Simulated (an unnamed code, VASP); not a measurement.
# SnO2 in two plane-wave programs

Wanted: the spread between two codes on one cell, functional and k mesh. Of the first pair: The structure shown is the start of the unnamed-code relaxation below; VASP solves that cell, so the two are compared at the walk's first step.

Program: the unnamed code. Level of theory: plane waves, with VASP 6.6.1 beside it; PBEsol. Results are calculated unless marked as measured.

## 1. The starting structure

The cell holds 3 atoms: 1 Sn and 2 O. Cell: a = 2.605 Å, b = 2.605 Å, c = 32.300 Å, α = 90.0°, β = 90.0°, γ = 120.0°. Vacuum lies along c.

## 2. The unnamed code: relaxation, PBEsol

The unnamed code runs on its PAW soft_1 files.

The two programs are compared at the cell with which this relaxation starts, whose forces are those of its first step.

The input, input.yaml:

```yaml
crystal:
  lattice:
    - [2.60473952, 0.0, 0.0]
    - [-1.30236976, 2.2557705946, 0.0]
    - [0.0, 0.0, 32.3]
  atoms:
    - { symbol: Sn, position: [0.3333333333, 0.6666666667, 0.5] }
    - { symbol: O, position: [0.6666666667, 0.3333333333, 0.5393685796] }
    - { symbol: O, position: [0.6666666667, 0.3333333333, 0.4606314204] }
  periodic: [true, true, false]
kpoints:
  mp_grid: { grid: [9, 9, 1] }
hamiltonian:
  xc: pbesol
  pseudopotentials: { kind: paw, paw: { folder: soft_1 }, xc_functional: pbe }
scf:
  occupations: { method: fermi_dirac, width: 0.02 }
relax:
  f_tol: 0.01
  max_steps: 100
  cell: {}
```

Command:

```console
$ dft run input.yaml --threads 8 --pin off --max-ram 17510MiB --backend cpu --events-out ev --progress --plain --runs-dir out
```

Numbers of over 12 decimals in the logs are rounded to 6 here.

Output:

```text
Engine: dft, aarch64-unknown-linux-gnu
Pseudopotentials: kind: paw
Pseudopotential: Sn, paw, valence charge 14, recommended cutoff 420 eV (normal), soft_1/Sn.paw
Pseudopotential: O, paw, valence charge 6, recommended cutoff 420 eV (normal), soft_1/O.paw
Functional definition: PBEsol
  exchange = pbesol_x
  correlation = pbesol_c
Crystal: 3 atoms, lattice volume = 189.785 Å³
Basis set: ecut = 420 eV, 3797 PW (Γ), exchange–correlation on 36×36×432 points (8 copies of the dense FFT grid, shifted against one another)
Bands: 17, of which v1, the nominal top of the filled ones, is band 13 counted from 1 (12 counted from 0)
Symmetry: 12 space group operations
Space group: P-6m2 (ITA 187), of the structure as read, at distance tolerance 5.7e-5 Å
k-points: 12 of 81 (time reversal used)
Non-local potential: Sn, projectors of the file, l = 0: 2, l = 1: 2, l = 2: 2, l = 3: 1
Non-local potential: O, projectors of the file, l = 0: 2, l = 1: 2, l = 2: 1
PAW form: soft (Blöchl's): semilocal exchange-correlation on the pseudo side does not see the compensation charge
PAW frozen core: Sn, regenerated for the run's functional, and the local potential with it (the file was generated under x = pbe(κ = 0.804, μ = 0.219515), c = pbe(β = 0.066725))
PAW frozen core: O, regenerated for the run's functional, and the local potential with it (the file was generated under x = pbe(κ = 0.804, μ = 0.219515), c = pbe(β = 0.066725))
PAW one-centre angular grid: Sn, 590 points (default); XC on 64 Gauss nodes
PAW one-centre angular grid: O, 110 points (default); XC on 64 Gauss nodes
Initial density: superposition of atomic densities (neutral atoms: chi_scale 0, normalization atom)
Initial wavefunctions: pseudopotential atomic-orbital guess
Functional: x = pbesol(κ = 0.804, μ = 0.123457), c = pbesol(β = 0.046)
SCF iter   1: F=—  HF=-7068.404361 eV  |F-HF|=—  |Δ(HF+E_count)|=         —  Δρ=6.72e-2  dr2=8.95e0  ethr=3.10e-3  ⟨swp⟩=21.9  Hψ=2727  notcnv=0
preconditioner: auto → Resta (q_TF=auto, 1.959 Å⁻¹)  ε∞=1.4  [insulator: Δε(μ)=3.730 eV  Ē_g=21.523 eV  σ=0.020 eV  W_gap=1.00  n_scr=20 (ndim 8)  ℏωp=13.7 eV  f_vac=0.816  D(μ)=0.00/eV (n_scr^D=0)  ε∞_Penn≈1.4  vacuum switching on, ρ_ref=3.4e-2 e/Å³]
SCF iter   2: F=—  HF=-7066.437530 eV  |F-HF|=—  |Δ(HF+E_count)|=    1.97e0  Δρ=3.46e-2  dr2=1.84e0  ethr=3.10e-3  ⟨swp⟩=7.8  Hψ=974  notcnv=0  defer=2
SCF iter   3: F=—  HF=-7065.960749 eV  |F-HF|=—  |Δ(HF+E_count)|=   4.77e-1  Δρ=1.01e-2  dr2=8.66e-2  ethr=3.10e-3  ⟨swp⟩=5.9  Hψ=707  notcnv=0
SCF iter   4: F=—  HF=-7065.954691 eV  |F-HF|=—  |Δ(HF+E_count)|=   6.06e-3  Δρ=1.33e-3  dr2=3.30e-3  ethr=3.33e-4  ⟨swp⟩=5.2  Hψ=592  notcnv=0
SCF iter   5: F=—  HF=-7065.954280 eV  |F-HF|=—  |Δ(HF+E_count)|=   4.11e-4  Δρ=2.68e-4  dr2=1.25e-4  ethr=1.27e-5  ⟨swp⟩=5.8  Hψ=675  notcnv=0  defer=1
SCF iter   6: F=—  HF=-7065.954300 eV  |F-HF|=—  |Δ(HF+E_count)|=   2.05e-5  Δρ=6.26e-5  dr2=3.38e-6  ethr=4.80e-7  ⟨swp⟩=3.7  Hψ=518  notcnv=0
SCF iter   7: F=—  HF=-7065.954397 eV  |F-HF|=—  |Δ(HF+E_count)|=   9.69e-5  Δρ=1.17e-5  dr2=1.73e-7  ethr=1.30e-8  ⟨swp⟩=3.8  Hψ=569  notcnv=0
SCF iter   8: F=-7065.954397 eV  HF=-7065.954397 eV  |F-HF|=1.00e-9  |Δ(HF+E_count)|=   2.50e-8  Δρ=1.75e-6  dr2=4.19e-9  ethr=3.85e-10  ⟨swp⟩=9.5  Hψ=1273  notcnv=0
SCF 1 converged in 8 iterations: F = -7065.954397 eV  dr2 = 4.19e-9
  greatest PAW one-centre occupation: 0.998 electrons in one spin orbital (limit 2), on the Sn atom at site 0 (counted from 0), in its partial waves of l = 2
relax step   1: F+E_penalty+E_count = -7065.95439744 eV  Δ(F+E_penalty+E_count) = +0.000e0 eV  max|allowed force component| = 1.864e0 eV/Å  Δτ_max = 0.0000 Å  P = +69.528 N/m  Ω = 189.785 Å³  fix = [c, alpha, beta]  reactions: c +0.000 N/m  (8 SCF iters, dr2 threshold 1.00e-7 eV, accepted)
[...]
relax step   8: F+E_penalty+E_count = -7069.60691872 eV  Δ(F+E_penalty+E_count) = -2.529e-2 eV  max|allowed force component| = 6.993e-3 eV/Å  Δτ_max = 0.0039 Å  P = +0.820 N/m  Ω = 260.618 Å³  energy of the carried Pulay correction = -2.498e-3 eV  fix = [c, alpha, beta]  reactions: c +0.000 N/m  (6 SCF iters, dr2 threshold 3.00e-7 eV, accepted)
[...]
relax step   9: F+E_penalty+E_count = -7069.60740902 eV  Δ(F+E_penalty+E_count) = -4.903e-4 eV  max|allowed force component| = 4.164e-3 eV/Å  Δτ_max = 0.0013 Å  P = -0.103 N/m  Ω = 262.760 Å³  energy of the carried Pulay correction = -3.465e-3 eV  fix = [c, alpha, beta]  reactions: c -0.000 N/m  (4 SCF iters, dr2 threshold 3.00e-7 eV, accepted)
[...]
relax step  10: F+E_penalty+E_count = -7069.60755567 eV  Δ(F+E_penalty+E_count) = -1.466e-4 eV  max|allowed force component| = 2.922e-4 eV/Å  Δτ_max = 0.0004 Å  P = +0.004 N/m  Ω = 262.501 Å³  energy of the carried Pulay correction = -3.345e-3 eV  fix = [c, alpha, beta]  reactions: c +0.000 N/m  (4 SCF iters, dr2 threshold 1.69e-8 eV, accepted)
[...]
relax step  11: F+E_penalty+E_count = -7069.61102508 eV  Δ(F+E_penalty+E_count) = -3.469e-3 eV  max|allowed force component| = 2.453e-4 eV/Å  Δτ_max = 0.0000 Å  P = +0.039 N/m  Ω = 262.501 Å³  fix = [c, alpha, beta]  reactions: c +0.000 N/m  stress off target by 3.94e-2 N/m on what of the cell is left free  SCF on the basis re-selected at this cell (its energy is not comparable with the rows above)  (6 SCF iters)
basis re-selected at this cell: Δ(F+E_penalty+E_count) = -3.469e-3 eV, ΔP = +0.036 N/m vs the last step (what re-selecting the basis moved, of the pressure what is left beyond the Pulay correction that the steps carried, after the strain that the cell walked since its last selection, with what the two solves' SCF thresholds leave and, on support functions, any second-order correction that the steps lacked; it is no m [...]
SCF converged after 6 iterations
Free energy (F): -7069.611025 eV
Harris-Foulkes:  -7069.611025 eV  (|F-HF|=4.37e-10)
Internal energy: -7069.611025 eV  (E = F + TS)
E sigma→0 (E₀):  -7069.611025 eV
Fermi energy:    -8.149520 eV
--- Per-component energies (eV) ---
  E_band       = -527.343745
  E_kinetic    = 504.384281
  E_local      = -53998.257289  (includes V_loc(G=0)·N_el)
  E_nonlocal   = 252.159777
  E_hartree    = 26693.943474
  E_xc         = -265.098149
  E_vxc        = -260.752813  (∫ρ·V_xc dr)
  E_paw        = -4611.728065  (= ΣΔE_a)
  E_vpaw       = -412.766339  (= ΣTr[D̂ρ^β])
  E_aug_tail   = 0.001714  (compensation charges beyond the density's cutoff)
  E_ewald      = 24354.627817
  E_core_change = 0.355415  (= ΣΔE_core)
  E_smearing   = -0.000000  (= −TS)
  E_closure    = 0.000000  (closes the sum)
  Σ components = -7069.611025   (vs F -7069.611025, Δ=0.00e0)
--- Forces (eV/Å), atoms counted from 1 ---
  atom   1  Sn     0.00000000    -0.00000000     0.00000000
  atom   2  O     -0.00000000     0.00000000     0.00024531
  atom   3  O     -0.00000000     0.00000000    -0.00024531
  max |Σ_I F_I| component: 5.55e-17 eV/Å
--- 2D stress c σ (N/m, compression-positive) ---
        0.039446      -0.000000      -0.000000
       -0.000000       0.039446       0.000000
       -0.000000       0.000000       0.000000
  P = ½ c Tr σ = 0.0394 N/m
--- Relaxed structure (9 steps of the walk, 9 accepted, 2 SCFs on fresh bases) ---
  F+E_penalty+E_count = -7069.61102508 eV   max|allowed force component| = 2.453e-4 eV/Å   (the final SCF, on the basis selected at the relaxed cell)
  cell:  # Å, volume = 262.5009 Å³
    - [3.063366, 2.5458872089327402e-17, 0]
    - [-1.531683, 2.652953, 0]
    - [0, 0, 32.3]
  atoms:
    - { symbol: Sn, position: [0.333333, 0.666667, 0.500000] }
    - { symbol: O, position: [0.666667, 0.333333, 0.537803] }
    - { symbol: O, position: [0.666667, 0.333333, 0.462197] }
```

Wall time 6.4 s (8 threads of Arm Neoverse V2, shared host); peak memory 0.6 GiB.

## 3. VASP: single point, PBEsol, start cell, pair 1

The same cell, functional, mesh and smearing now go to VASP, with its own data sets.

Lines of VASP's logs that name or quote its potential files are left out.

The input, INCAR:

```
SYSTEM = SnO2
PREC = Accurate
ENCUT = 520
EDIFF = 1E-06
NELM = 120
ISMEAR = -1
SIGMA = 0.02
LREAL = .FALSE.
ALGO = Normal
GGA = PS
NBANDS = 19
LORBIT = 11
LWAVE = .FALSE.
LCHARG = .FALSE.
ISIF = 2
LDIPOL = .TRUE.
IDIPOL = 3
DIPOL = 0.5 0.5 0.5
LVHAR = .TRUE.
LASPH = .TRUE.
GGA_COMPAT = .FALSE.
EFERMI = MIDGAP
NELMDL = -8
```

The input, POSCAR:

```
SnO2
1.0
    2.6047400000      0.0000000000      0.0000000000
   -1.3023700000      2.2557710000      0.0000000000
    0.0000000000      0.0000000000     32.3000000000
Sn O
1 2
Direct
    0.3333332594      0.6666665189      0.5000000000
    0.6666667406      0.3333334811      0.5393685759
    0.6666667406      0.3333334811      0.4606314241
```

The input, KPOINTS:

```
Automatic mesh
0
Gamma
9 9 1
0 0 0
```

Potentials, in the order of the species: Sn_d and O (PBE family, release 64).

Command:

```console
$ mpirun -np 1 vasp_std
```

Output:

```text
[banner, memory and clock lines left out]
running    1 mpi-ranks, on    1 nodes
 distrk:  each k-point on    1 cores,    1 groups
 distr:  one band on    1 cores,    1 groups

 POSCAR found type information on POSCAR SnO
 POSCAR found :  2 types and       3 ions
|                                                                             |
|               ----> ADVICE to this user running VASP <----                  |
|                                                                             |
|     You enforced a specific xc type in the INCAR file but a different       |
|     [... a line on the potential file left out ...]
|     I HOPE YOU KNOW WHAT YOU ARE DOING!                                     |
|                                                                             |

 LDA part: xc-table for (Slater+PW92), standard interpolation
 POSCAR, INCAR and KPOINTS ok, starting setup
 FFT: planning ... GRIDC
 FFT: planning ... GRID_SOFT
 FFT: planning ... GRID
 WAVECAR not read
 entering main loop
       N       E                     dE             d eps       ncg     rms          rms(c)
DAV:   1     0.285852113808E+03    0.28585E+03   -0.12391E+04   520   0.120E+03
DAV:   2     0.200607257253E+02   -0.26579E+03   -0.24375E+03   628   0.312E+02
DAV:   3    -0.159324279438E+02   -0.35993E+02   -0.35918E+02   615   0.143E+02
DAV:   4    -0.166982439249E+02   -0.76582E+00   -0.76546E+00   653   0.251E+01
DAV:   5    -0.167127073544E+02   -0.14463E-01   -0.14462E-01   647   0.311E+00
DAV:   6    -0.167133388230E+02   -0.63147E-03   -0.63147E-03   641   0.581E-01
DAV:   7    -0.167133692295E+02   -0.30406E-04   -0.30407E-04   706   0.103E-01
DAV:   8    -0.167133694293E+02   -0.19974E-06   -0.19983E-06   583   0.890E-03    0.119E+01
DAV:   9    -0.141151870910E+02    0.25982E+01   -0.10908E+01   706   0.652E+01    0.578E+00
DAV:  10    -0.140996626694E+02    0.15524E-01   -0.10518E+00   542   0.805E+00    0.251E+00
DAV:  11    -0.140617894267E+02    0.37873E-01   -0.86202E-02   646   0.321E+00    0.684E-01
DAV:  12    -0.140547137509E+02    0.70757E-02   -0.16572E-02   694   0.286E+00    0.986E-02
DAV:  13    -0.140544685126E+02    0.24524E-03   -0.23148E-03   685   0.445E-01    0.394E-02
DAV:  14    -0.140544484627E+02    0.20050E-04   -0.14277E-04   597   0.155E-01    0.169E-02
DAV:  15    -0.140544516061E+02   -0.31433E-05   -0.90968E-05   553   0.974E-02    0.140E-02
DAV:  16    -0.140544542514E+02   -0.26453E-05   -0.66566E-06   592   0.189E-02    0.981E-03
DAV:  17    -0.140545565925E+02   -0.10234E-03   -0.38929E-05   571   0.413E-02    0.790E-03
DAV:  18    -0.140545968404E+02   -0.40248E-04   -0.50544E-06   522   0.315E-02    0.270E-03
DAV:  19    -0.140546539951E+02   -0.57155E-04   -0.20712E-06   466   0.185E-02    0.279E-03
DAV:  20    -0.140546753392E+02   -0.21344E-04   -0.75551E-07   531   0.101E-02    0.947E-04
DAV:  21    -0.140546937354E+02   -0.18396E-04   -0.65151E-07   457   0.713E-03    0.300E-04
DAV:  22    -0.140546969453E+02   -0.32100E-05   -0.62971E-08   534   0.157E-03    0.183E-04
DAV:  23    -0.140546991547E+02   -0.22094E-05   -0.42935E-08   439   0.129E-03    0.142E-04
DAV:  24    -0.140546998020E+02   -0.64736E-06   -0.12180E-08   459   0.134E-03
   1 F= -.14054700E+02 E0= -.14054700E+02  d E =0.000000E+00
```

(Part 1 of 2 ends here.)

[Lines on the potential files, build, host, timing and source positions are cut from VASP's logs without a mark.]

[Logs are printed without paths, hosts, clocks, repeated set-up lines and the standing remarks that a program may print on its own settings, such as how far it seeks lower states.]

[Hosts, paths, dates, database ids (printed as entryN), source tags and the programs' standing remarks are cut or masked in the printed files.]

[VASP runs that did not converge can be left out without a line of their own.]
